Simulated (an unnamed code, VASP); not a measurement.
# Te2Pt in two plane-wave programs

Wanted: the spread between two codes on one cell, functional and k mesh. The cell is taken from a series of runs on this material, whose earlier steps may have relaxed, scaled, displaced or heated it; both programs get it as it stands.

Program: the unnamed code. Level of theory: plane waves, with VASP 6.6.1 beside it; PBE. Results are calculated unless marked as measured.

## Step 1: The starting structure

The cell holds 3 atoms: 1 Pt and 2 Te. Cell: a = 3.904 Å, b = 3.816 Å, c = 31.000 Å, α = 90.0°, β = 90.0°, γ = 120.8°. Vacuum lies along c.

Structure file:

```xyz
3
Lattice="3.9036 0.0000 0.0000 -1.9518 3.2792 0.0000 0.0000 0.0000 31.0000" Properties=species:S:1:pos:R:3
Pt    0.0000    2.1622   10.0000
Te    1.9518    1.1050   11.5752
Te    1.9518    1.1050    8.4248
```

## Step 2: VASP: zone-centre phonons, PBE

Second derivatives magnify differences that forces hide, and they need a tight electronic threshold.

Lines of VASP's logs that name or quote its potential files are left out.

File INCAR:

```
SYSTEM = Te2Pt
PREC = Accurate
ENCUT = 500
EDIFF = 1E-08
NELM = 120
ISMEAR = 1
SIGMA = 0.2
LREAL = .FALSE.
ALGO = Normal
GGA = PE
NBANDS = 17
LASPH = .TRUE.
LORBIT = 11
LWAVE = .FALSE.
LCHARG = .FALSE.
ISIF = 2
IBRION = 8
GGA_COMPAT = .FALSE.
NELMDL = -8
KPAR = 2
```

File POSCAR:

```
Te2Pt
1.0
    3.9035773718      0.0000000000      0.0000000000
   -1.9517886859      3.2791792546      0.0000000000
    0.0000000000      0.0000000000     31.0000000000
Pt Te
1 2
Direct
    0.3296872546      0.6593745092      0.3225806452
    0.6684897060      0.3369794121      0.3733935118
    0.6684897060      0.3369794121      0.2717677786
```

File KPOINTS:

```
Automatic mesh
0
Gamma
12 12 1
0 0 0
```

PAW data sets: Pt and Te (PBE family, release 64).

Run with:

```
mpirun -np 2 vasp_std
```

Numbers of over 12 decimals in the logs are rounded to 6 here.

Output:

```text
[banner, memory and clock lines left out]
running    2 mpi-ranks, on    1 nodes
 distrk:  each k-point on    1 cores,    2 groups
 distr:  one band on    1 cores,    1 groups

 POSCAR found type information on POSCAR PtTe
 POSCAR found :  2 types and       3 ions
 LDA part: xc-table for (Slater+PW92), standard interpolation
 POSCAR, INCAR and KPOINTS ok, starting setup
 FFT: planning ... GRIDC
 FFT: planning ... GRID_SOFT
 FFT: planning ... GRID
 WAVECAR not read
 entering main loop
       N       E                     dE             d eps       ncg     rms          rms(c)
DAV:   1     0.159468977415E+03    0.15947E+03   -0.63528E+03  1462   0.860E+02
DAV:   2     0.497208478768E+01   -0.15450E+03   -0.14593E+03  2454   0.147E+02
DAV:   3    -0.125573003970E+02   -0.17529E+02   -0.17329E+02  1800   0.607E+01
DAV:   4    -0.129099958777E+02   -0.35270E+00   -0.35120E+00  2136   0.101E+01
DAV:   5    -0.129160615612E+02   -0.60657E-02   -0.60649E-02  2286   0.132E+00
DAV:   6    -0.129161349414E+02   -0.73380E-04   -0.73380E-04  2166   0.111E-01
DAV:   7    -0.129161381595E+02   -0.32180E-05   -0.32180E-05  2336   0.199E-02
DAV:   8    -0.129161382345E+02   -0.74979E-07   -0.74868E-07  2269   0.223E-03    0.133E+01
DAV:   9    -0.126872231680E+02    0.22892E+00   -0.14410E+00  1494   0.942E+00    0.818E+00
DAV:  10    -0.127278678960E+02   -0.40645E-01   -0.13240E+00  1718   0.974E+00    0.275E+00
DAV:  11    -0.125711815610E+02    0.15669E+00   -0.55210E-01  1664   0.618E+00    0.408E-01
DAV:  12    -0.125737189571E+02   -0.25374E-02   -0.38945E-02  1914   0.116E+00    0.292E-01
DAV:  13    -0.125730604755E+02    0.65848E-03   -0.21825E-03  1901   0.366E-01    0.140E-01
DAV:  14    -0.125730371063E+02    0.23369E-04   -0.10552E-04  1988   0.637E-02    0.746E-02
[...]
DAV:  26    -0.125731646367E+02   -0.19740E-06   -0.42971E-09  1431   0.417E-04    0.293E-04
DAV:  27    -0.125731646818E+02   -0.45087E-07    0.90780E-11  1531   0.102E-04    0.141E-04
DAV:  28    -0.125731648321E+02   -0.15033E-06   -0.28120E-09  1456   0.282E-04    0.206E-04
DAV:  29    -0.125731648509E+02   -0.18736E-07    0.25547E-10  1530   0.973E-05    0.133E-04
DAV:  30    -0.125731648785E+02   -0.27669E-07   -0.77595E-11  1480   0.159E-04    0.335E-05
DAV:  31    -0.125731648887E+02   -0.10183E-07    0.34663E-10  1482   0.370E-05    0.160E-05
DAV:  32    -0.125731648996E+02   -0.10828E-07    0.34291E-10  1179   0.227E-05    0.231E-05
DAV:  33    -0.125731649001E+02   -0.50977E-09    0.38649E-10  1272   0.901E-06
   1 F= -.12573165E+02 E0= -.12571356E+02  d E =-.542612E-02
 Linear response reoptimize wavefunctions to high precision
DAV:   1    -0.125731649002E+02   -0.10391E-09    0.38873E-10  1201   0.813E-06
DAV:   2    -0.125731649002E+02    0.10004E-10    0.38195E-10  1356   0.202E-06
 Linear response DOF=           6
 Linear response progress:
  Degree of freedom:   1/  6
       N       E                     dE             d eps       ncg     rms          rms(c)
RMM:   1    -0.259282343772E+00   -0.25928E+00   -0.27702E-01  4588   0.327E+00
RMM:   2    -0.254645780293E+00    0.46366E-02   -0.63532E-03  3855   0.463E-01    0.165E-01
RMM:   3    -0.254780854986E+00   -0.13507E-03   -0.27698E-04  3832   0.104E-01    0.101E-01
RMM:   4    -0.255404704662E+00   -0.62385E-03   -0.42182E-04  3994   0.114E-01    0.178E-02
RMM:   5    -0.255335582939E+00    0.69122E-04   -0.21614E-05  4011   0.296E-02    0.794E-03
RMM:   6    -0.255315761920E+00    0.19821E-04   -0.40619E-06  4102   0.111E-02    0.169E-03
RMM:   7    -0.255304737242E+00    0.11025E-04   -0.85922E-07  4276   0.477E-03    0.101E-03
RMM:   8    -0.255294763977E+00    0.99733E-05   -0.10087E-07  4205   0.153E-03    0.190E-04
RMM:   9    -0.255293635801E+00    0.11282E-05   -0.77037E-08  4479   0.355E-04    0.112E-04
RMM:  10    -0.255293335512E+00    0.30029E-06   -0.53543E-08  4330   0.167E-04    0.261E-05
RMM:  11    -0.255293629309E+00   -0.29380E-06   -0.16319E-08  4584   0.557E-05    0.123E-05
RMM:  12    -0.255293839627E+00   -0.21032E-06    0.60476E-09  4469   0.257E-05    0.427E-06
RMM:  13    -0.255293861629E+00   -0.22002E-07    0.83270E-09  4567   0.162E-05    0.119E-06
RMM:  14    -0.255293849015E+00    0.12614E-07    0.13715E-09  4307   0.876E-06    0.516E-07
RMM:  15    -0.255293846717E+00    0.22979E-08    0.17953E-09  3125   0.715E-06    0.180E-07
 first order change of Fermi-energy   0.65995E-03
 force on displaced ion       1 direction 1 :  -5.677  -0.022   0.000
 Linear response progress:
  Degree of freedom:   2/  6
       N       E                     dE             d eps       ncg     rms          rms(c)
RMM:   1    -0.258685178106E+00   -0.25869E+00   -0.27625E-01  2695   0.326E+00
RMM:   2    -0.254419856789E+00    0.42653E-02   -0.63563E-03  2242   0.463E-01    0.166E-01
RMM:   3    -0.254545317741E+00   -0.12546E-03   -0.29714E-04  2215   0.109E-01    0.101E-01
RMM:   4    -0.255185373828E+00   -0.64006E-03   -0.45092E-04  2357   0.119E-01    0.189E-02
RMM:   5    -0.255123028437E+00    0.62345E-04   -0.26825E-05  2427   0.317E-02    0.882E-03
RMM:   6    -0.255106204719E+00    0.16824E-04   -0.52212E-06  2396   0.132E-02    0.356E-03
RMM:   7    -0.255101737207E+00    0.44675E-05   -0.96643E-07  2499   0.525E-03    0.113E-03
RMM:   8    -0.255089637563E+00    0.12100E-04   -0.13672E-07  2522   0.193E-03    0.611E-04
[...]
first order change of Fermi-energy   0.48914E-01
 force on displaced ion       1 direction 2 :  -0.000  -6.211   0.000
 Linear response progress:
  Degree of freedom:   3/  6
       N       E                     dE             d eps       ncg     rms          rms(c)
RMM:   1    -0.288186659612E+00   -0.28819E+00   -0.26264E-01  2735   0.321E+00
RMM:   2    -0.283155652292E+00    0.50310E-02   -0.64065E-03  2273   0.495E-01    0.204E-01
RMM:   3    -0.283321632051E+00   -0.16598E-03   -0.64616E-04  2529   0.123E-01    0.121E-01
RMM:   4    -0.283367934827E+00   -0.46303E-04   -0.36088E-04  2525   0.745E-02    0.838E-02
RMM:   5    -0.283667983290E+00   -0.30005E-03   -0.15101E-04  2553   0.619E-02    0.772E-03
RMM:   6    -0.283660265219E+00    0.77181E-05   -0.36497E-06  2537   0.118E-02    0.533E-03
RMM:   7    -0.283635364357E+00    0.24901E-04   -0.21044E-06  2530   0.814E-03    0.142E-03
RMM:   8    -0.283639838868E+00   -0.44745E-05   -0.41943E-07  2543   0.327E-03    0.947E-04
RMM:   9    -0.283635476935E+00    0.43619E-05   -0.38844E-08  2600   0.112E-03    0.400E-04
RMM:  10    -0.283635257318E+00    0.21962E-06   -0.31632E-09  2579   0.558E-04    0.153E-04
RMM:  11    -0.283635767024E+00   -0.50971E-06   -0.76737E-09  2638   0.302E-04    0.470E-05
RMM:  12    -0.283635836233E+00   -0.69209E-07    0.37025E-08  2720   0.885E-05    0.375E-05
RMM:  13    -0.283635897482E+00   -0.61249E-07    0.12068E-07  2733   0.102E-04    0.207E-05
RMM:  14    -0.283635931198E+00   -0.33716E-07   -0.15243E-07  2822   0.123E-04    0.346E-05
RMM:  15    -0.283635879321E+00    0.51877E-07   -0.40623E-08  2780   0.693E-05    0.950E-06
RMM:  16    -0.283635888269E+00   -0.89482E-08    0.25335E-08  2767   0.379E-05    0.452E-06
 first order change of Fermi-energy  -0.29605E-03
 force on displaced ion       1 direction 3 :  -0.000  -0.002  -4.986
 Linear response progress:
  Degree of freedom:   4/  6
       N       E                     dE             d eps       ncg     rms          rms(c)
RMM:   1    -0.408919911765E-01   -0.40892E-01    0.29827E-02  6211   0.104E+00
RMM:   2    -0.403565523105E-01    0.53544E-03   -0.18190E-03  4099   0.220E-01    0.763E-02
RMM:   3    -0.402800824110E-01    0.76470E-04   -0.11840E-04  4078   0.597E-02    0.488E-02
RMM:   4    -0.402129324835E-01    0.67150E-04   -0.27337E-05  4279   0.279E-02    0.154E-02
RMM:   5    -0.401973624182E-01    0.15570E-04   -0.20680E-06  4438   0.871E-03    0.466E-03
RMM:   6    -0.401961567000E-01    0.12057E-05   -0.10196E-06  4468   0.351E-03    0.286E-03
RMM:   7    -0.401954932251E-01    0.66347E-06    0.40129E-07  4463   0.176E-03    0.108E-03
RMM:   8    -0.401951721104E-01    0.32111E-06    0.10735E-07  4511   0.602E-04    0.174E-04
RMM:   9    -0.401951411122E-01    0.30998E-07   -0.11924E-07  4545   0.257E-04    0.810E-05
RMM:  10    -0.401950727406E-01    0.68372E-07   -0.65774E-08  4492   0.946E-05    0.186E-05
RMM:  11    -0.401950837354E-01   -0.10995E-07   -0.75559E-08  4644   0.311E-05    0.107E-05
RMM:  12    -0.401950993714E-01   -0.15636E-07   -0.12642E-08  4533   0.158E-05    0.466E-06
RMM:  13    -0.401951088990E-01   -0.95276E-08   -0.97416E-09  4476   0.114E-05    0.132E-06
 first order change of Fermi-energy  -0.50253E-03
 force on displaced ion       2 direction 1 :  -3.313  -0.002   0.009
 Linear response progress:
  Degree of freedom:   5/  6
       N       E                     dE             d eps       ncg     rms          rms(c)
RMM:   1    -0.403613988760E-01   -0.40361E-01    0.26506E-02  3571   0.103E+00
RMM:   2    -0.397786202659E-01    0.58278E-03   -0.17298E-03  2382   0.217E-01    0.734E-02
RMM:   3    -0.396956976627E-01    0.82923E-04   -0.10339E-04  2412   0.586E-02    0.465E-02
RMM:   4    -0.396223652359E-01    0.73332E-04   -0.24281E-05  2557   0.274E-02    0.177E-02
RMM:   5    -0.396041188643E-01    0.18246E-04   -0.10212E-05  2581   0.145E-02    0.987E-03
RMM:   6    -0.395975438187E-01    0.65750E-05   -0.38360E-06  2575   0.705E-03    0.334E-03
RMM:   7    -0.395968080996E-01    0.73572E-06   -0.12085E-07  2595   0.252E-03    0.892E-04
RMM:   8    -0.395965784522E-01    0.22965E-06   -0.43974E-08  2614   0.721E-04    0.478E-04
RMM:   9    -0.395962603330E-01    0.31812E-06    0.31207E-09  2603   0.426E-04    0.154E-04
RMM:  10    -0.395961031816E-01    0.15715E-06   -0.43776E-08  2625   0.163E-04    0.418E-05
RMM:  11    -0.395960607540E-01    0.42428E-07   -0.42470E-08  2628   0.650E-05    0.155E-05
RMM:  12    -0.395960579692E-01    0.27848E-08   -0.56530E-08  2646   0.318E-05    0.980E-06
 first order change of Fermi-energy  -0.27456E-01
 force on displaced ion       2 direction 2 :  -0.000  -3.453   0.019
 Linear response progress:
  Degree of freedom:   6/  6
       N       E                     dE             d eps       ncg     rms          rms(c)
RMM:   1    -0.767908618091E-01   -0.76791E-01    0.36052E-02  3419   0.102E+00
RMM:   2    -0.764942571996E-01    0.29660E-03   -0.17042E-03  2365   0.226E-01    0.193E-01
RMM:   3    -0.763518938149E-01    0.14236E-03   -0.31042E-04  2557   0.851E-02    0.121E-01
RMM:   4    -0.763371471995E-01    0.14747E-04   -0.35070E-04  2607   0.727E-02    0.837E-02
RMM:   5    -0.761995485479E-01    0.13760E-03   -0.93293E-05  2581   0.412E-02    0.159E-02
RMM:   6    -0.761971721763E-01    0.23764E-05   -0.29554E-06  2547   0.104E-02    0.115E-02
RMM:   7    -0.762013445750E-01   -0.41724E-05   -0.29920E-06  2589   0.895E-03    0.508E-03
RMM:   8    -0.761998875474E-01    0.14570E-05   -0.37404E-07  2597   0.475E-03    0.953E-04
RMM:   9    -0.762003793391E-01   -0.49179E-06    0.80818E-08  2601   0.111E-03    0.562E-04
RMM:  10    -0.762011912070E-01   -0.81187E-06    0.69258E-08  2614   0.534E-04    0.269E-04
RMM:  11    -0.762020296722E-01   -0.83847E-06    0.97779E-08  2652   0.268E-04    0.135E-04
RMM:  12    -0.762033529762E-01   -0.13233E-05    0.66122E-08  2648   0.282E-04    0.804E-05
RMM:  13    -0.762036762555E-01   -0.32328E-06   -0.14300E-07  2729   0.107E-04    0.702E-05
RMM:  14    -0.762046364109E-01   -0.96016E-06   -0.62994E-08  2728   0.188E-04    0.365E-05
RMM:  15    -0.762047154303E-01   -0.79019E-07   -0.20218E-07  2782   0.651E-05    0.177E-05
RMM:  16    -0.762047265249E-01   -0.11095E-07   -0.67036E-08  2782   0.467E-05    0.133E-05
RMM:  17    -0.762047320134E-01   -0.54885E-08   -0.56202E-08  2761   0.271E-05    0.426E-06
 first order change of Fermi-energy  -0.10000E+01
 force on displaced ion       2 direction 3 :  -0.000  -0.008  -6.481
 Linear response finished
```

OUTCAR, selected parts (step 2):

```text
ion  position               nearest neighbor table
   1  0.330  0.659  0.323-   3 2.72   2 2.72   3 2.72   2 2.72   3 2.72   2 2.72
   2  0.668  0.337  0.373-   1 2.72   1 2.72   1 2.72   3 3.15
   3  0.668  0.337  0.272-   1 2.72   1 2.72   1 2.72   2 3.15

  LATTYP: Found a base centered orthorhombic cell.
 ALAT       =     3.9035773718
 B/A-ratio  =     1.6800892834
 C/A-ratio  =     7.9414334718

 Subroutine GETGRP returns: Found  4 space group operations
 (whereof  2 operations were pure point group operations)

The static configuration has the point symmetry C_1h.
 The point group associated with its full space group is C_2v.

 Found     43 irreducible k-points:

   k-points           NKPTS =     43   k-points in BZ     NKDIM =     43   number of bands    NBANDS=     17

   dimension x,y,z NGX =    28 NGY =   28 NGZ =  240
   dimension x,y,z NGXF=    56 NGYF=   56 NGZF=  480

   ENCUT  =  500.0 eV  36.75 Ry    6.06 a.u.   7.12  6.96 56.52*2*pi/ulx,y,z

   NELECT =      22.0000    total number of electrons

 k-points in reciprocal lattice and weights: Automatic mesh
   0.00000000  0.00000000  0.00000000       0.007
   0.08333333  0.00000000  0.00000000       0.028
   0.16666667  0.00000000  0.00000000       0.028
   0.25000000  0.00000000  0.00000000       0.028
   0.33333333  0.00000000  0.00000000       0.028
   0.41666667  0.00000000  0.00000000       0.028
   0.50000000  0.00000000  0.00000000       0.014
   0.00000000  0.08333333  0.00000000       0.014
   0.08333333  0.08333333  0.00000000       0.028
[...]
0.16666667  0.41666667  0.00000000       0.014
   0.00000000  0.50000000  0.00000000       0.007

 average (electrostatic) potential at core
       1 -76.2364       2 -97.0995       3 -97.0995

  Total        0.2542092      1.1278371     -0.0755293      0.0000000      0.0000000      0.0000000
  in kB        1.0263896      4.5537303     -0.3049554      0.0000000      0.0000000      0.0000000
  external PRESSURE =       1.7583882 kB  Pullay stress =       0.0000000 kB

  energy-cutoff  :      500.00
  volume of cell :      396.82
      direct lattice vectors                 reciprocal lattice vectors
     3.903577372  0.000000000  0.000000000     0.256175273  0.152477178  0.000000000
    -1.951788686  3.279179255  0.000000000     0.000000000  0.304954357  0.000000000
     0.000000000  0.000000000 31.000000000     0.000000000  0.000000000  0.032258065

 POSITION                                       TOTAL-FORCE (eV/Angst)
 -----------------------------------------------------------------------------------
      0.00000      2.16221     10.00000        -0.000000      0.001425      0.000000
      1.95179      1.10502     11.57520         0.000000     -0.000712     -0.019432
      1.95179      1.10502      8.42480         0.000000     -0.000712      0.019432
 -----------------------------------------------------------------------------------
    total drift:                                0.000000      0.000049      0.000013

 Eigenvectors and eigenvalues of the dynamical matrix
 ----------------------------------------------------

   1 f  =    4.479131 THz    28.143212 2PiTHz  149.407738 cm-1    18.524190 meV
             X         Y         Z           dx          dy          dz
      0.000000  2.162207 10.000000    -0.000000    0.038940    0.000000
      1.951789  1.105016 11.575199     0.000000   -0.023949   -0.706164
      1.951789  1.105016  8.424801     0.000000   -0.023949    0.706164

   2 f  =    3.703211 THz    23.267961 2PiTHz  123.525823 cm-1    15.315243 meV
             X         Y         Z           dx          dy          dz
      0.000000  2.162207 10.000000     0.000000    0.751772    0.000000
      1.951789  1.105016 11.575199    -0.000000   -0.464852    0.036492
      1.951789  1.105016  8.424801    -0.000000   -0.464852   -0.036492

   3 f  =    3.542984 THz    22.261223 2PiTHz  118.181213 cm-1    14.652596 meV
             X         Y         Z           dx          dy          dz
      0.000000  2.162207 10.000000     0.752689   -0.000000   -0.000000
      1.951789  1.105016 11.575199    -0.465542    0.000000    0.000000
      1.951789  1.105016  8.424801    -0.465542    0.000000    0.000000

   4 f  =    3.325681 THz    20.895873 2PiTHz  110.932792 cm-1    13.753907 meV
             X         Y         Z           dx          dy          dz
      0.000000  2.162207 10.000000     0.000000   -0.000000    0.749340
      1.951789  1.105016 11.575199    -0.000000    0.066071   -0.463551
      1.951789  1.105016  8.424801     0.000000   -0.066071   -0.463551

   5 f  =    2.692882 THz    16.919877 2PiTHz   89.824879 cm-1    11.136861 meV
             X         Y         Z           dx          dy          dz
      0.000000  2.162207 10.000000    -0.000000    0.000000    0.000000
      1.951789  1.105016 11.575199    -0.707107   -0.000000   -0.000000
      1.951789  1.105016  8.424801     0.707107    0.000000   -0.000000

   6 f  =    2.691348 THz    16.910241 2PiTHz   89.773719 cm-1    11.130518 meV
             X         Y         Z           dx          dy          dz
      0.000000  2.162207 10.000000    -0.000000   -0.000000   -0.070372
      1.951789  1.105016 11.575199    -0.000000    0.704013    0.043466
      1.951789  1.105016  8.424801     0.000000   -0.704013    0.043466

   7 f/i=    0.000679 THz     0.004268 2PiTHz    0.022656 cm-1     0.002809 meV
             X         Y         Z           dx          dy          dz
      0.000000  2.162207 10.000000    -0.000000   -0.658272   -0.000000
      1.951789  1.105016 11.575199    -0.000000   -0.532296   -0.000097
      1.951789  1.105016  8.424801    -0.000000   -0.532296    0.000097

   8 f/i=    0.000778 THz     0.004889 2PiTHz    0.025953 cm-1     0.003218 meV
             X         Y         Z           dx          dy          dz
      0.000000  2.162207 10.000000     0.658376   -0.000000    0.000000
      1.951789  1.105016 11.575199     0.532232   -0.000000    0.000000
      1.951789  1.105016  8.424801     0.532232   -0.000000    0.000000

   9 f/i=    0.001019 THz     0.006399 2PiTHz    0.033974 cm-1     0.004212 meV
             X         Y         Z           dx          dy          dz
      0.000000  2.162207 10.000000    -0.000000   -0.000000    0.658436
      1.951789  1.105016 11.575199    -0.000000    0.000050    0.532195
      1.951789  1.105016  8.424801    -0.000000   -0.000050    0.532195

 ELASTIC MODULI CONTR FROM IONIC RELAXATION (kBar)
 Direction    XX          YY          ZZ          XY          YZ          ZX
 --------------------------------------------------------------------------------
 XX        -138.7602    -74.4869   -150.1674     -0.0000      0.0000     -0.0000
 YY         -74.4869   -135.5295   -147.7297     -0.0000      0.0000      0.0000
 ZZ        -150.1674   -147.7297   -209.6632     -0.0000      0.0000      0.0000
 XY          -0.0000     -0.0000     -0.0000    -43.4653     -0.0000     -0.0000
 YZ          -0.0000      0.0000      0.0000     -0.0000    -68.1061     -0.0000
 ZX          -0.0000      0.0000      0.0000     -0.0000     -0.0000    -67.7333
 --------------------------------------------------------------------------------
```

[end of part 1 of 2]

[Lines on the potential files, build, host, timing and source positions are cut from VASP's logs without a mark.]

[Logs are printed without paths, hosts, clocks, repeated set-up lines and the standing remarks that a program may print on its own settings, such as how far it seeks lower states.]

[Hosts, paths, dates, database ids (printed as entryN), source tags and the programs' standing remarks are cut or masked in the printed files.]

[VASP runs that did not converge can be left out without a line of their own.]
